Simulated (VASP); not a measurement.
Calculation: rev-vdW-DF2, VASP's PBE PAW potentials (set 64) (plane waves; VASP).

A VASP calculation is set up with these files.

### INCAR
```
# general
SYSTEM   = SrTe
PREC     = Accurate
ENCUT    = 520   # plane-wave cut-off (eV)
LREAL    = .FALSE.
LASPH    = .TRUE.   # aspherical one-centre terms

# electronic loop
EDIFF    = 1E-7
NELM     = 100   # most electronic steps
ALGO     = Normal
LMAXMIX  = 4

# smearing
ISMEAR   = -5   # tetrahedra, Bloechl

# functional
GGA      = MK
LUSE_VDW = .TRUE.
AGGAC    = 0.0
PARAM1   = 0.1234568
PARAM2   = 0.7114
ZAB_VDW  = -1.8867

# ions
ISIF     = 2   # forces and stress, cell fixed

# output
LWAVE    = .FALSE.
LCHARG   = .TRUE.
LORBIT   = 11   # lm-projected
NEDOS    = 601
```

**POSCAR**
```
SrTe
1
    0.0000000000     3.3300000000     3.3300000000
    3.3300000000     0.0000000000     3.3300000000
    3.3300000000     3.3300000000     0.0000000000
Sr Te
1 1
Direct
  0.0000000000   0.0000000000   0.0000000000
  0.5000000000   0.5000000000   0.5000000000
```

**KPOINTS**
```
Automatic mesh
0
Gamma
8 8 8
0 0 0
```

POTCAR, in this order: Sr_sv Te (PBE.64 set). Program: vasp_std.

Output

File OUTCAR:
```
 ion  position               nearest neighbor table
   1  0.000  0.000  0.000-   2 3.33   2 3.33   2 3.33   2 3.33   2 3.33   2 3.33
   2  0.500  0.500  0.500-   1 3.33   1 3.33   1 3.33   1 3.33   1 3.33   1 3.33
  LATTYP: Found a face centered cubic cell.
 ALAT       =     6.6600000000
 Subroutine PRICEL returns:
 Original cell was already a primitive cell.
 Subroutine GETGRP returns: Found 48 space group operations
The static configuration has the point symmetry O_h .
The dynamic configuration has the point symmetry O_h .
 Subroutine INISYM returns: Found 48 space group operations
 Subroutine IBZKPT returns following result:
 Found     29 irreducible k-points:

 Following reciprocal coordinates:
            Coordinates               Weight
  0.000000  0.000000  0.000000      1.000000
  0.125000  0.000000  0.000000      8.000000
  0.250000  0.000000  0.000000      8.000000
  0.375000  0.000000  0.000000      8.000000
  0.500000  0.000000  0.000000      4.000000
  0.125000  0.125000  0.000000      6.000000
  0.250000  0.125000  0.000000     24.000000
  0.375000  0.125000  0.000000     24.000000
  0.500000  0.125000  0.000000     24.000000
 -0.375000  0.125000  0.000000     24.000000
 -0.250000  0.125000  0.000000     24.000000
 -0.125000  0.125000  0.000000     12.000000
  0.250000  0.250000  0.000000      6.000000
  0.375000  0.250000  0.000000     24.000000
  0.500000  0.250000  0.000000     24.000000
 -0.375000  0.250000  0.000000     24.000000
 -0.250000  0.250000  0.000000     12.000000
  0.375000  0.375000  0.000000      6.000000
  0.500000  0.375000  0.000000     24.000000
 -0.375000  0.375000  0.000000     12.000000
  0.500000  0.500000  0.000000      3.000000
  0.375000  0.250000  0.125000     24.000000
  0.500000  0.250000  0.125000     48.000000
 -0.375000  0.250000  0.125000     24.000000
...
```

**OSZICAR**
```
       N       E                     dE             d eps       ncg     rms          rms(c)
DAV:   1     0.804578733241E+02    0.80458E+02   -0.71684E+03   696   0.116E+03
DAV:   2     0.974961671786E-01   -0.80360E+02   -0.74650E+02   852   0.206E+02
DAV:   3    -0.459413583741E+01   -0.46916E+01   -0.46591E+01   984   0.466E+01
DAV:   4    -0.481363519636E+01   -0.21950E+00   -0.21933E+00  1100   0.911E+00
DAV:   5    -0.481548911236E+01   -0.18539E-02   -0.18538E-02   936   0.914E-01    0.158E+01
DAV:   6    -0.469419754419E+01    0.12129E+00   -0.22831E-01   868   0.259E+00    0.953E+00
DAV:   7    -0.469223911200E+01    0.19584E-02   -0.24336E-01  1008   0.304E+00    0.948E-01
DAV:   8    -0.468993813038E+01    0.23010E-02   -0.31012E-02   836   0.874E-01    0.270E-01
DAV:   9    -0.469017148414E+01   -0.23335E-03   -0.10486E-03   904   0.251E-01    0.759E-02
DAV:  10    -0.469029580998E+01   -0.12433E-03   -0.12287E-04   880   0.791E-02    0.229E-02
DAV:  11    -0.469031600097E+01   -0.20191E-04   -0.24154E-05   876   0.364E-02    0.271E-02
DAV:  12    -0.469031628182E+01   -0.28084E-06   -0.13564E-06   992   0.596E-03    0.743E-03
DAV:  13    -0.469031633679E+01   -0.54974E-07   -0.43659E-07   896   0.361E-03
   1 F= -.46903163E+01 E0= -.46903163E+01  d E =0.000000E+00
```

### OUTCAR
```
------------------------ aborting loop because EDIFF is reached ----------------------------------------
  FORCE on cell =-STRESS in cart. coord.  units (eV):
  Direction    XX          YY          ZZ          XY          YZ          ZX
  --------------------------------------------------------------------------------------
  Total       -0.0083368     -0.0083368     -0.0083368     -0.0000000      0.0000000     -0.0000000
  in kB       -0.1808617     -0.1808617     -0.1808617     -0.0000000      0.0000000     -0.0000000
  external PRESSURE =      -0.1808617 kB  Pullay stress =       0.0000000 kB
  volume of cell :       73.85
      direct lattice vectors                 reciprocal lattice vectors
     0.000000000  3.330000000  3.330000000    -0.150150150  0.150150150  0.150150150
     3.330000000  0.000000000  3.330000000     0.150150150 -0.150150150  0.150150150
     3.330000000  3.330000000  0.000000000     0.150150150  0.150150150 -0.150150150
 POSITION                                       TOTAL-FORCE (eV/Angst)
 -----------------------------------------------------------------------------------
      0.00000      0.00000      0.00000         0.000000      0.000000      0.000000
      3.33000      3.33000      3.33000        -0.000000      0.000000     -0.000000
 -----------------------------------------------------------------------------------
    total drift:                                0.000000      0.000000      0.000000
  FREE ENERGIE OF THE ION-ELECTRON SYSTEM (eV)
  ---------------------------------------------------
  free  energy   TOTEN  =        -4.6903163368 eV

  energy  without entropy=       -4.6903163368  energy(sigma->0) =       -4.69031634

 total charge

# of ion       s       p       d       tot
------------------------------------------
    1        2.008   5.740   0.192   7.940
    2        1.339   2.146   0.004   3.489
--------------------------------------------------
tot          3.347   7.887   0.196  11.429
```
(Selected blocks of OUTCAR.)

The compound is SrTe in the rock salt structure. The cell was not relaxed at this level.
